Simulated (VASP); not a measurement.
# HfZnO3 (Pm-3m) in VASP: notebook

The runs below take HfZnO3 through single point, relaxation of cell and atoms, with PBEsol.

All numbers are computed with VASP 6.6.1; they aren't measurements. Logs are shortened: lines on timing, memory, paths and dates and some standing lists are left out, and cuts for length are marked.

### Step 1. The crystal as given

Symmetry: Pm-3m, No. 221, cubic system. The conventional cell has a = 4.047 Å, b = 4.047 Å, c = 4.047 Å, α = 90.00°, β = 90.00°, γ = 90.00°. Around Zn (site symmetry m-3m) lie 12 O at 2.86 Å. Hf (site symmetry m-3m) has 6 O at 2.02 Å as nearest neighbours. O (site symmetry 4/mmm) is surrounded by 2 Hf at 2.02 Å.

The cell was built by a generator and needn't be a form met in nature.

### Step 2. Single point, PBEsol

Input file INCAR:

```
SYSTEM = HfZnO3
PREC     = Accurate       ! precision mode
ENCUT    = 520            ! plane-wave cutoff, eV
EDIFF    = 1E-6           ! SCF threshold, eV
ISMEAR   = -1             ! smearing method
SIGMA    = 0.03           ! smearing width, eV
LREAL    = .FALSE.        ! projectors in reciprocal space
LASPH    = .TRUE.         ! aspherical terms in the spheres
NELM     = 80             ! most SCF steps
ALGO     = Normal         ! electronic algorithm
ISIF     = 2              ! what is computed and relaxed
LWAVE    = .FALSE.        ! write WAVECAR
LCHARG   = .FALSE.        ! write CHGCAR
GGA      = PS             ! functional
NBANDS   = 28             ! bands
```

Input file KPOINTS:

```
Automatic mesh
0
G
  4 4 4
  0 0 0
```

Input file POSCAR:

```
HfZnO3
1.0
    4.0467881004      0.0000000000      0.0000000000
    0.0000000000      4.0467881004      0.0000000000
    0.0000000000      0.0000000000      4.0467881004
Zn Hf O
1 1 3
Direct
    0.0000000000      0.0000000000      0.0000000000
    0.5000000000      0.5000000000      0.5000000000
    0.5000000000      0.5000000000      0.0000000000
    0.5000000000      0.0000000000      0.5000000000
    0.0000000000      0.5000000000      0.5000000000
```

Potentials or basis: VASP PAW PBE potentials, release 64 (Zn, Hf_pv, O).

Started as:

```
$ cat potpaw_PBE.64/Zn/POTCAR potpaw_PBE.64/Hf_pv/POTCAR potpaw_PBE.64/O/POTCAR > POTCAR
$ mpirun -np 1 vasp_std > vasp.out
```

OUTCAR:

```text
SYSTEM = HfZnO3
   PREC = Accurate
   ENCUT = 520
   EDIFF = 1E-6
   ISMEAR = -1
   LREAL = .FALSE.
   LASPH = .TRUE.
   NELM = 80
   ISIF = 2
   GGA = PS

 ion  position               nearest neighbor table
   1  0.000  0.000  0.000-
   2  0.500  0.500  0.500-   3 2.02   4 2.02   5 2.02   3 2.02   4 2.02   5 2.02
   3  0.500  0.500  0.000-   2 2.02   2 2.02
   4  0.500  0.000  0.500-   2 2.02   2 2.02
   5  0.000  0.500  0.500-   2 2.02   2 2.02

  LATTYP: Found a simple cubic cell.
 ALAT       =     4.0467881004

  Lattice vectors:

 A1 = (   4.0467881004,   0.0000000000,   0.0000000000)
 A2 = (   0.0000000000,   4.0467881004,   0.0000000000)
 A3 = (   0.0000000000,   0.0000000000,   4.0467881004)

Analysis of symmetry for initial positions (statically):
=====================================================================
 Subroutine PRICEL returns:
 Original cell was already a primitive cell.

 Routine SETGRP: Setting up the symmetry group for a
 simple cubic supercell.

 Subroutine GETGRP returns: Found 48 space group operations
 (whereof 48 operations were pure point group operations)
 out of a pool of 48 trial point group operations.

The static configuration has the point symmetry O_h .

Analysis of symmetry for dynamics (positions and initial velocities):
=====================================================================
 Subroutine PRICEL returns:
 Original cell was already a primitive cell.

 Routine SETGRP: Setting up the symmetry group for a
 simple cubic supercell.

 Subroutine GETGRP returns: Found 48 space group operations
 (whereof 48 operations were pure point group operations)
 out of a pool of 48 trial point group operations.

The dynamic configuration has the point symmetry O_h .

 Subroutine INISYM returns: Found 48 space group operations
 (whereof 48 operations are pure point group operations),
 and found     1 'primitive' translations

----------------------------------------------------------------------------------------

                                     Primitive cell

  volume of cell :      66.2722

  direct lattice vectors                    reciprocal lattice vectors
     4.046788100  0.000000000  0.000000000     0.247109553  0.000000000  0.000000000
     0.000000000  4.046788100  0.000000000     0.000000000  0.247109553  0.000000000
     0.000000000  0.000000000  4.046788100     0.000000000  0.000000000  0.247109553

  length of vectors
     4.046788100  4.046788100  4.046788100     0.247109553  0.247109553  0.247109553

  position of ions in fractional coordinates (direct lattice)
     0.000000000  0.000000000  0.000000000
     0.500000000  0.500000000  0.500000000
     0.500000000  0.500000000  0.000000000
     0.500000000  0.000000000  0.500000000
     0.000000000  0.500000000  0.500000000

  ion indices of the primitive-cell ions
   primitive index   ion index
                 1           1
                 2           2
                 3           3
                 4           4
                 5           5

----------------------------------------------------------------------------------------

 KPOINTS: Automatic mesh

Automatic generation of k-mesh.
 Grid dimensions read from file:
 generate k-points for:    4    4    4

 Generating k-lattice:

  Cartesian coordinates                     Fractional coordinates (reciprocal lattice)
     0.061777388  0.000000000  0.000000000     0.250000000  0.000000000  0.000000000
     0.000000000  0.061777388  0.000000000     0.000000000  0.250000000  0.000000000
     0.000000000  0.000000000  0.061777388     0.000000000  0.000000000  0.250000000

  Length of vectors
     0.061777388  0.061777388  0.061777388

  Shift w.r.t. Gamma in fractional coordinates (k-lattice)
     0.000000000  0.000000000  0.000000000

 Subroutine IBZKPT returns following result:
 ===========================================

 Found     10 irreducible k-points:

 Following reciprocal coordinates:
            Coordinates               Weight
  0.000000  0.000000  0.000000      1.000000
  0.250000  0.000000  0.000000      6.000000
  0.500000  0.000000  0.000000      3.000000
  0.250000  0.250000  0.000000     12.000000
  0.500000  0.250000  0.000000     12.000000
  0.500000  0.500000  0.000000      3.000000
  0.250000  0.250000  0.250000      8.000000
  0.500000  0.250000  0.250000     12.000000
  0.500000  0.500000  0.250000      6.000000
  0.500000  0.500000  0.500000      1.000000
   k-points           NKPTS =     10   k-points in BZ     NKDIM =     10   number of bands    NBANDS=     28
   number of dos      NEDOS =    301   number of ions     NIONS =      5
   total plane-waves  NPLWV =  27000
   dimension x,y,z NGX =    30 NGY =   30 NGZ =   30
   dimension x,y,z NGXF=    60 NGYF=   60 NGZF=   60
   ions per type =               1   1   3
   NGX,Y,Z   is equivalent  to a cutoff of  12.32, 12.32, 12.32 a.u.
   NGXF,Y,Z  is equivalent  to a cutoff of  24.65, 24.65, 24.65 a.u.
 SYSTEM =  HfZnO3
   PREC   = accura    normal or accurate (medium, high low for compatibility)
   ISTART =      0    job   : 0-new  1-cont  2-samecut
   ICHARG =      2    charge: 1-file 2-atom 10-const
   ISPIN  =      1    spin polarized calculation?
   LNONCOLLINEAR =      F non collinear calculations
   LSORBIT =      F    spin-orbit coupling
   LASPH  =      T    aspherical Exc in radial PAW
   ENCUT  =  520.0 eV  38.22 Ry    6.18 a.u.   7.52  7.52  7.52*2*pi/ulx,y,z
   NELM   =     80;   NELMIN=  2; NELMDL= -5     # of ELM steps
   EDIFF  = 0.1E-05   stopping-criterion for ELM
   LREAL  =      F    real-space projection
   EDIFFG = 0.1E-04   stopping-criterion for IOM
   NSW    =      0    number of steps for IOM
   IBRION =     -1    ionic relax: 0-MD 1-quasi-New 2-CG
   NFREE  =      0    steps in history (QN), initial steepest desc. (CG)
   ISIF   =      2    stress and relaxation
   ISYM   =      2    0-nonsym 1-usesym 2-fastsym
   POTIM  = 0.5000    time-step for ionic-motion
   TEBEG  =    0.0;   TEEND  =   0.0 temperature during run
   PSTRESS=    0.0 pullay stress
   NELECT =      40.0000    total number of electrons
   NUPDOWN=      -1.0000    fix difference up-down
   EMIN   =  10.00;   EMAX   =-10.00  energy-range for DOS
   EFERMI =   0.00;   METHOD = LEGACY
   ISMEAR =    -1;   SIGMA  =   0.03  broadening in eV -4-tet -1-fermi 0-gaus
   EFERMI_NEDOS =   21; number of points for ismear=-14 and -15
   IALGO  =     38    algorithm
   IMIX   =      4    mixing-type and parameters
     AMIX     =   0.40;   BMIX     =  1.00
     AMIX_MAG =   1.60;   BMIX_MAG =  1.00
  volume/ion in A,a.u.               =      13.25        89.45
  Fermi-wavevector in a.u.,A,eV,Ry     =   1.383517  2.614467 26.043158  1.914118
  Thomas-Fermi vector in A             =   2.508107
   LORBIT       =      0    0 simple, 1 ext, 2 COOP (PROOUT), +10 PAW based schemes
   GGA     = PS    functional components
   LHFCALC =     F    Hartree Fock is set to
   AEXX    =    0.0000 exact exchange contribution
   IVDW    =     0    specifies the selected vdW correction
   LEPSILON=     F    determine dielectric tensor
   LRPA    =     F    only Hartree local field effects (RPA)
 non-spin polarized calculation
  energy-cutoff  :      520.00
  volume of cell :       66.27
 maximum number of plane-waves:      1803
   NGX = 15   NGY = 15   NGZ = 15

 number of electron      40.0000002 magnetization

 Free energy of the ion-electron system (eV)
  ---------------------------------------------------
  ext. energy  EPLUGINS =         0.00000000
  ---------------------------------------------------
  free energy    TOTEN  =       -37.82639560 eV

  energy without entropy =      -37.82133019  energy(sigma->0) =      -37.82386290

 E-fermi :   1.4392     XC(G=0): -10.9167

 val. band max:        1.3937280071   @ k =   0.5000   0.5000   0.0000
 cond. band min:       1.9644458709   @ k =   0.5000   0.5000   0.2500
 fundamental gap:      0.5707178638
 Fermi energy:         1.4391937443

 k-point     1 :       0.0000    0.0000    0.0000
  band No.  band energies     occupation
      1     -27.0167      2.00000
      2     -27.0167      2.00000
      3     -27.0167      2.00000
      4     -15.7935      2.00000
      5     -15.0004      2.00000
      6     -15.0004      2.00000
[... 20 lines left out ...]
     27      10.0524      0.00000
     28      10.5905      0.00000

 k-point     2 :       0.2500    0.0000    0.0000
  band No.  band energies     occupation
      1     -27.1172      2.00000
      2     -27.0136      2.00000
      3     -27.0136      2.00000
      4     -15.5931      2.00000
      5     -14.9882      2.00000
      6     -14.5989      2.00000
[... 20 lines left out ...]
     27       9.9138      0.00000
     28      10.7664      0.00000

 k-point     3 :       0.5000    0.0000    0.0000
  band No.  band energies     occupation
      1     -27.2137      2.00000
      2     -27.0106      2.00000
      3     -27.0106      2.00000
      4     -15.4886      2.00000
      5     -14.9756      2.00000
      6     -14.0243      2.00000
[... 20 lines left out ...]
     27      10.1667      0.00000
     28      10.8604      0.00000

 k-point     4 :       0.2500    0.2500    0.0000
  band No.  band energies     occupation
      1     -27.1145      2.00000
      2     -27.1130      2.00000
      3     -27.0106      2.00000
      4     -15.3690      2.00000
      5     -14.6773      2.00000
      6     -14.5184      2.00000
[... 144 lines left out ...]
     27       9.5793      0.00000
     28      13.2423      0.00000

 k-point     9 :       0.5000    0.5000    0.2500
  band No.  band energies     occupation
      1     -27.2027      2.00000
      2     -27.2027      2.00000
      3     -27.1038      2.00000
      4     -14.6256      2.00000
      5     -13.9675      2.00000
      6     -13.9675      2.00000
[... 20 lines left out ...]
     27      10.0076      0.00000
     28      12.7483      0.00000

 k-point    10 :       0.5000    0.5000    0.5000
  band No.  band energies     occupation
      1     -27.1991      2.00000
      2     -27.1991      2.00000
      3     -27.1991      2.00000
      4     -13.9545      2.00000
      5     -13.9545      2.00000
      6     -13.9545      2.00000
[... 20 lines left out ...]
     27      10.0329      0.00000
     28      12.7283      0.00000

------------------------ aborting loop because EDIFF is reached ----------------------------------------

  FORCE on cell =-STRESS in cart. coord.  units (eV):
  Direction    XX          YY          ZZ          XY          YZ          ZX
  --------------------------------------------------------------------------------------
  -------------------------------------------------------------------------------------
  Total       -0.6583033     -0.6583033     -0.6583033     -0.0000000      0.0000000      0.0000000
  in kB      -15.9149475    -15.9149475    -15.9149475     -0.0000000      0.0000000      0.0000000
  external PRESSURE =     -15.9149475 kB  Pullay stress =       0.0000000 kB

 VOLUME and BASIS-vectors are now :
 -----------------------------------------------------------------------------
  energy-cutoff  :      520.00
  volume of cell :       66.27
      direct lattice vectors                 reciprocal lattice vectors
     4.046788100  0.000000000  0.000000000     0.247109553  0.000000000  0.000000000
     0.000000000  4.046788100  0.000000000     0.000000000  0.247109553  0.000000000
     0.000000000  0.000000000  4.046788100     0.000000000  0.000000000  0.247109553

 POSITION                                       TOTAL-FORCE (eV/Angst)
 -----------------------------------------------------------------------------------
      0.00000      0.00000      0.00000         0.000000      0.000000      0.000000
      2.02339      2.02339      2.02339         0.000000      0.000000      0.000000
      2.02339      2.02339      0.00000         0.000000      0.000000      0.000000
      2.02339      0.00000      2.02339         0.000000      0.000000      0.000000
      0.00000      2.02339      2.02339         0.000000      0.000000      0.000000
 -----------------------------------------------------------------------------------
    total drift:                                0.000000      0.000000     -0.000000

  FREE ENERGIE OF THE ION-ELECTRON SYSTEM (eV)
  ---------------------------------------------------
  free  energy   TOTEN  =       -37.8263955993 eV

  energy  without entropy=      -37.8213301938  energy(sigma->0) =      -37.82386290
```

Wall time 8.1 s (1 thread of Intel Xeon 6975P-C (Granite Rapids), shared host); peak memory 0.17 GiB.

Results:

* Free energy: -37.8264 eV
* Pressure: -1.6 GPa
* Band gap on the k mesh: none (metal or under the smearing width)

Caveat: the k mesh is coarse (spacing up to 0.39 Å⁻¹), so the values aren't converged; the PAW data sets were made with another functional, which shifts forces and pressure a little. Spin-orbit coupling is left out, which matters for the levels of Hf.

(Continued in part 2 of 2.)
